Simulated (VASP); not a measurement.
# InGaO (P-3m1) in VASP: single point with PBE

Aim: the single point of InGaO with PBE.

Program: VASP 6.6.1. These are calculated values, not measurements. Logs are shortened: lines on timing, memory, paths and dates and some standing lists are left out, and cuts for length are marked.

### Step 1. The structure

Symmetry: P-3m1, No. 164, trigonal system. The conventional cell has a = 3.158 Å, b = 3.158 Å, c = 14.116 Å, α = 90.00°, β = 90.00°, γ = 120.00°. Around In (site symmetry 3m) lie 9 In at 3.16 to 3.40 Å. Ga (site symmetry 3m) is surrounded by 3 O at 1.96 Å. O (site symmetry 3m) has 3 Ga at 1.96 Å as nearest neighbours.

The cell was built by a generator and needn't be a form met in nature.

### Step 2. Single point, PBE

INCAR

```
PREC     = Normal         # precision mode
ENCUT    = 520            # plane-wave cutoff, eV
EDIFF    = 1E-5           # SCF threshold, eV
ISMEAR   = 0              # smearing method
SIGMA    = 0.15           # smearing width, eV
LREAL    = Auto         
LASPH    = T              # aspherical terms in the spheres
NELM     = 80             # most SCF steps
ALGO     = Fast           # electronic algorithm
ISIF     = 2              # what is computed and relaxed
LWAVE    = F              # write WAVECAR
LCHARG   = F              # write CHGCAR
GGA      = PE             # functional
KPAR     = 2
```

KPOINTS

```
regular mesh
0
Gamma
  8 8 2
```

POSCAR

```
InGaO
1.0
    3.1583980000      0.0000000000      0.0000000000
   -3.1583980000      5.4705060000      0.0000000000
    0.0000000000      0.0000000000     14.1159400000
In Ga O
4 4 4
Direct
    0.3333330000      0.3333335000      0.6017850000
    0.3333330000      0.8333335000      0.6017850000
    0.6666670000      0.1666665000      0.3982150000
    0.6666670000      0.6666665000      0.3982150000
    0.0000000000      0.0000000000      0.0892050000
    0.0000000000      0.5000000000      0.0892050000
    0.0000000000      0.0000000000      0.9107950000
    0.0000000000      0.5000000000      0.9107950000
    0.3333330000      0.3333335000      0.1405300000
    0.3333330000      0.8333335000      0.1405300000
    0.6666670000      0.1666665000      0.8594700000
    0.6666670000      0.6666665000      0.8594700000
```

Potentials or basis: VASP PAW PBE potentials, release 64 (In_d, Ga_d, O).

Started as:

```console
$ cat potpaw_PBE.64/In_d/POTCAR potpaw_PBE.64/Ga_d/POTCAR potpaw_PBE.64/O/POTCAR > POTCAR
$ mpirun -np 2 vasp_std > vasp.out
```

OUTCAR:

```text
PREC = Normal
   ENCUT = 520
   EDIFF = 1E-5
   ISMEAR = 0
   LREAL = Auto
   LASPH = T
   NELM = 80
   ISIF = 2
   GGA = PE

 ion  position               nearest neighbor table
   1  0.333  0.333  0.602-   2 3.16   2 3.16   2 3.16   2 3.16   3 3.40   4 3.40   3 3.40
   2  0.333  0.833  0.602-   1 3.16   1 3.16   1 3.16   1 3.16   4 3.40   3 3.40   4 3.40
   3  0.667  0.167  0.398-   4 3.16   4 3.16   4 3.16   4 3.16   1 3.40   2 3.40   1 3.40
   4  0.667  0.667  0.398-   3 3.16   3 3.16   3 3.16   3 3.16   2 3.40   1 3.40   2 3.40
   5  0.000  0.000  0.089-  10 1.96  10 1.96   9 1.96   7 2.52
   6  0.000  0.500  0.089-   9 1.96   9 1.96  10 1.96   8 2.52
   7  0.000  0.000  0.911-  11 1.96  11 1.96  12 1.96   5 2.52
   8  0.000  0.500  0.911-  12 1.96  12 1.96  11 1.96   6 2.52
   9  0.333  0.333  0.141-   6 1.96   6 1.96   5 1.96
  10  0.333  0.833  0.141-   5 1.96   5 1.96   6 1.96
  11  0.667  0.167  0.859-   7 1.96   7 1.96   8 1.96
  12  0.667  0.667  0.859-   8 1.96   8 1.96   7 1.96

  LATTYP: Found a simple orthorhombic cell.
 ALAT       =     3.1583980000
 B/A-ratio  =     1.7320508688
 C/A-ratio  =     4.4693354036

  Lattice vectors:

 A1 = (   3.1583980000,   0.0000000000,   0.0000000000)
 A2 = (   0.0000000000,   5.4705060000,   0.0000000000)
 A3 = (   0.0000000000,   0.0000000000,  14.1159400000)

Analysis of symmetry for initial positions (statically):
=====================================================================
 Subroutine PRICEL returns following result:

  LATTYP: Found a hexagonal cell.
 ALAT       =     3.1583980000
 C/A-ratio  =     4.4693354036

  Lattice vectors:

 A1 = (   3.1583980000,   0.0000000000,   0.0000000000)
 A2 = (  -1.5791990000,   2.7352530000,   0.0000000000)
 A3 = (   0.0000000000,   0.0000000000,  14.1159400000)

   2 primitive cells build up your supercell.

 Routine SETGRP: Setting up the symmetry group for a
 simple orthorhombic supercell.

 Subroutine GETGRP returns: Found  4 space group operations
 (whereof  4 operations were pure point group operations)
 out of a pool of  8 trial point group operations.

The static configuration has the point symmetry C_2h.

Analysis of symmetry for dynamics (positions and initial velocities):
=====================================================================
 Subroutine PRICEL returns following result:

  LATTYP: Found a hexagonal cell.
 ALAT       =     3.1583980000
 C/A-ratio  =     4.4693354036

  Lattice vectors:

 A1 = (   3.1583980000,   0.0000000000,   0.0000000000)
 A2 = (  -1.5791990000,   2.7352530000,   0.0000000000)
 A3 = (   0.0000000000,   0.0000000000,  14.1159400000)

   2 primitive cells build up your supercell.

 Routine SETGRP: Setting up the symmetry group for a
 simple orthorhombic supercell.

 Subroutine GETGRP returns: Found  4 space group operations
 (whereof  4 operations were pure point group operations)
 out of a pool of  8 trial point group operations.

The dynamic configuration has the point symmetry C_2h.

 Subroutine INISYM returns: Found  4 space group operations
 (whereof  4 operations are pure point group operations),
 and found     2 'primitive' translations

----------------------------------------------------------------------------------------

                                     Primitive cell

  volume of cell :     121.9479

  direct lattice vectors                    reciprocal lattice vectors
     3.158398000  0.000000000  0.000000000     0.316616209  0.182798447  0.000000000
    -1.579199000  2.735253000  0.000000000     0.000000000  0.365596894  0.000000000
     0.000000000  0.000000000 14.115940000     0.000000000  0.000000000  0.070841899

  length of vectors
     3.158398000  3.158398084 14.115940000     0.365596903  0.365596894  0.070841899

  position of ions in fractional coordinates (direct lattice)
     0.333333000  0.666667000  0.601785000
     0.666667000  0.333333000  0.398215000
     0.000000000  0.000000000  0.089205000
     0.000000000  0.000000000  0.910795000
     0.333333000  0.666667000  0.140530000
     0.666667000  0.333333000  0.859470000

  ion indices of the primitive-cell ions
   primitive index   ion index
                 1           1
                 2           3
                 3           6
                 4           8
                 5           9
                 6          11

----------------------------------------------------------------------------------------

 KPOINTS: regular mesh

Automatic generation of k-mesh.
 Grid dimensions read from file:
 generate k-points for:    8    8    2

 Generating k-lattice:

  Cartesian coordinates                     Fractional coordinates (reciprocal lattice)
     0.039577026  0.022849806  0.000000000     0.125000000  0.000000000  0.000000000
     0.000000000  0.022849806  0.000000000     0.000000000  0.125000000  0.000000000
     0.000000000  0.000000000  0.035420950     0.000000000  0.000000000  0.500000000

  Length of vectors
     0.045699613  0.022849806  0.035420950

  Shift w.r.t. Gamma in fractional coordinates (k-lattice)
     0.000000000  0.000000000  0.000000000

 Subroutine IBZKPT returns following result:
 ===========================================

 Found     50 irreducible k-points:

 Following reciprocal coordinates:
            Coordinates               Weight
  0.000000  0.000000  0.000000      1.000000
  0.125000  0.000000  0.000000      4.000000
  0.250000  0.000000  0.000000      4.000000
  0.375000  0.000000  0.000000      4.000000
  0.500000  0.000000  0.000000      1.000000
  0.000000  0.125000  0.000000      2.000000
[... 16 lines left out ...]
 -0.375000  0.375000  0.000000      2.000000
  0.000000  0.500000  0.000000      1.000000
 [... further k-points ...]
   k-points           NKPTS =     50   k-points in BZ     NKDIM =     50   number of bands    NBANDS=     76
   number of dos      NEDOS =    301   number of ions     NIONS =     12
   total plane-waves  NPLWV =  51840
   dimension x,y,z NGX =    18 NGY =   36 NGZ =   80
   dimension x,y,z NGXF=    36 NGYF=   72 NGZF=  160
   ions per type =               4   4   4
   NGX,Y,Z   is equivalent  to a cutoff of   9.47,  9.47,  9.42 a.u.
   NGXF,Y,Z  is equivalent  to a cutoff of  18.95, 18.95, 18.84 a.u.
 SYSTEM =  unknown system
   PREC   = normal    normal or accurate (medium, high low for compatibility)
   ISTART =      0    job   : 0-new  1-cont  2-samecut
   ICHARG =      2    charge: 1-file 2-atom 10-const
   ISPIN  =      1    spin polarized calculation?
   LNONCOLLINEAR =      F non collinear calculations
   LSORBIT =      F    spin-orbit coupling
   LASPH  =      T    aspherical Exc in radial PAW
   ENCUT  =  520.0 eV  38.22 Ry    6.18 a.u.   5.87 11.75 26.25*2*pi/ulx,y,z
   NELM   =     80;   NELMIN=  2; NELMDL= -5     # of ELM steps
   EDIFF  = 0.1E-04   stopping-criterion for ELM
   LREAL  =      T    real-space projection
   EDIFFG = 0.1E-03   stopping-criterion for IOM
   NSW    =      0    number of steps for IOM
   IBRION =     -1    ionic relax: 0-MD 1-quasi-New 2-CG
   NFREE  =      0    steps in history (QN), initial steepest desc. (CG)
   ISIF   =      2    stress and relaxation
   ISYM   =      2    0-nonsym 1-usesym 2-fastsym
   POTIM  = 0.5000    time-step for ionic-motion
   TEBEG  =    0.0;   TEEND  =   0.0 temperature during run
   PSTRESS=    0.0 pullay stress
   NELECT =     128.0000    total number of electrons
   NUPDOWN=      -1.0000    fix difference up-down
   EMIN   =  10.00;   EMAX   =-10.00  energy-range for DOS
   EFERMI =   0.00;   METHOD = LEGACY
   ISMEAR =     0;   SIGMA  =   0.15  broadening in eV -4-tet -1-fermi 0-gaus
   EFERMI_NEDOS =   21; number of points for ismear=-14 and -15
   IALGO  =     68    algorithm
   IMIX   =      4    mixing-type and parameters
     AMIX     =   0.40;   BMIX     =  1.00
     AMIX_MAG =   1.60;   BMIX_MAG =  1.00
  volume/ion in A,a.u.               =      20.32       137.16
  Fermi-wavevector in a.u.,A,eV,Ry     =   1.320515  2.495412 23.725304  1.743761
  Thomas-Fermi vector in A             =   2.450336
   LORBIT       =      0    0 simple, 1 ext, 2 COOP (PROOUT), +10 PAW based schemes
   GGA     = PE    functional components
   LHFCALC =     F    Hartree Fock is set to
   AEXX    =    0.0000 exact exchange contribution
   IVDW    =     0    specifies the selected vdW correction
   LEPSILON=     F    determine dielectric tensor
   LRPA    =     F    only Hartree local field effects (RPA)
 non-spin polarized calculation
 RMM-DIIS sequential band-by-band and
 Gauss-broadening in eV      SIGMA  =   0.15
  energy-cutoff  :      520.00
  volume of cell :      243.90
 maximum number of plane-waves:      6612
   NGX = 11   NGY = 23   NGZ = 53

 number of electron     127.9999987 magnetization

 Free energy of the ion-electron system (eV)
  ---------------------------------------------------
  ext. energy  EPLUGINS =         0.00000000
  ---------------------------------------------------
  free energy    TOTEN  =       -52.47217440 eV

  energy without entropy =      -52.45205146  energy(sigma->0) =      -52.46211293

 E-fermi :   5.0672     XC(G=0):  -9.5898

 val. band max:        5.0612713650   @ k =   0.0000   0.3750   0.5000
 cond. band min:       5.0699585836   @ k =   0.0000   0.2500   0.0000
 fundamental gap:      0.0086872186
 Fermi energy:         5.0672156604

 k-point     1 :       0.0000    0.0000    0.0000
  band No.  band energies     occupation
      1     -15.2662      2.00000
      2     -15.2056      2.00000
      3     -14.7391      2.00000
      4     -14.7358      2.00000
      5     -10.4819      2.00000
      6     -10.4819      2.00000
[... 68 lines left out ...]
     75      12.0325      0.00000
     76      12.2811      0.00000

 k-point     2 :       0.1250    0.0000    0.0000
  band No.  band energies     occupation
      1     -15.1879      2.00000
      2     -15.1350      2.00000
      3     -14.7421      2.00000
      4     -14.7362      2.00000
      5     -10.4809      2.00000
      6     -10.4538      2.00000
[... 68 lines left out ...]
     75      10.7749      0.00000
     76      11.3852      0.00000

 k-point     3 :       0.2500    0.0000    0.0000
  band No.  band energies     occupation
      1     -15.0003      2.00000
      2     -14.9660      2.00000
      3     -14.7448      2.00000
      4     -14.7371      2.00000
      5     -10.4634      2.00000
      6     -10.4282      2.00000
[... 1648 lines left out ...]
     75       9.0058      0.00000
     76       9.9124      0.00000

 k-point    24 :       0.0000    0.5000    0.0000
  band No.  band energies     occupation
      1     -15.0003      2.00000
      2     -15.0003      2.00000
      3     -14.9660      2.00000
      4     -14.9660      2.00000
      5     -10.4634      2.00000
      6     -10.4634      2.00000
[... 68 lines left out ...]
     75      10.4368      0.00000
     76      10.4457      0.00000

 [... further k-points ...]
[... 5 lines left out ...]
  --------------------------------------------------------------------------------------
  -------------------------------------------------------------------------------------
  Total       -1.1251876      0.3254321      0.9702956      0.0000000      0.0139278      0.0000000
  in kB       -7.3914791      2.1377984      6.3739771      0.0000000      0.0914935      0.0000000
  external PRESSURE =       0.3734321 kB  Pullay stress =       0.0000000 kB

 VOLUME and BASIS-vectors are now :
 -----------------------------------------------------------------------------
  energy-cutoff  :      520.00
  volume of cell :      243.90
      direct lattice vectors                 reciprocal lattice vectors
     3.158398000  0.000000000  0.000000000     0.316616209  0.182798447  0.000000000
    -3.158398000  5.470506000  0.000000000     0.000000000  0.182798447  0.000000000
     0.000000000  0.000000000 14.115940000     0.000000000  0.000000000  0.070841899

 POSITION                                       TOTAL-FORCE (eV/Angst)
 -----------------------------------------------------------------------------------
     -0.00000      1.82350      8.49476         0.000000      0.002515      0.110072
     -1.57920      4.55876      8.49476         0.000000      0.002515      0.110072
      1.57920      0.91175      5.62118        -0.000000     -0.002515     -0.110072
      0.00000      3.64700      5.62118        -0.000000     -0.002515     -0.110072
      0.00000      0.00000      1.25921         0.000000     -0.000065      0.026221
     -1.57920      2.73525      1.25921         0.000000     -0.000065      0.026221
      0.00000      0.00000     12.85673        -0.000000      0.000065     -0.026221
     -1.57920      2.73525     12.85673        -0.000000      0.000065     -0.026221
     -0.00000      1.82350      1.98371         0.000000      0.000069      0.007740
     -1.57920      4.55876      1.98371        -0.000000      0.000069      0.007740
      1.57920      0.91175     12.13223        -0.000000     -0.000069     -0.007740
      0.00000      3.64700     12.13223         0.000000     -0.000069     -0.007740
 -----------------------------------------------------------------------------------
    total drift:                                0.000000      0.000000      0.000000

  FREE ENERGIE OF THE ION-ELECTRON SYSTEM (eV)
  ---------------------------------------------------
  free  energy   TOTEN  =       -52.4721743956 eV

  energy  without entropy=      -52.4520514577  energy(sigma->0) =      -52.46211293
```

It took 7.2 min on 2 MPI ranks of Intel Xeon Platinum 8259CL at 2.50GHz (Skylake/Cascade Lake), shared host; peak memory 0.6 GiB.

Results:

| Item | Value |
| --- | --- |
| Free energy | -52.4722 eV |
| Pressure | 0.0 GPa |
| Largest force | 0.110 eV/Å |
| Band gap on the k mesh | none (metal or under the smearing width) |

Forces on the atoms (eV/Å):
```
In   0.000  0.003  0.110
In   0.000  0.003  0.110
In   0.000 -0.003 -0.110
In   0.000 -0.003 -0.110
Ga   0.000  0.000  0.026
Ga   0.000  0.000  0.026
Ga   0.000  0.000 -0.026
Ga   0.000  0.000 -0.026
O    0.000  0.000  0.008
O    0.000  0.000  0.008
O    0.000  0.000 -0.008
O    0.000  0.000 -0.008
```

Stress tensor (GPa, compression positive):
```
-0.74  0.00  0.00
 0.00  0.21  0.01
 0.00  0.01  0.64
```
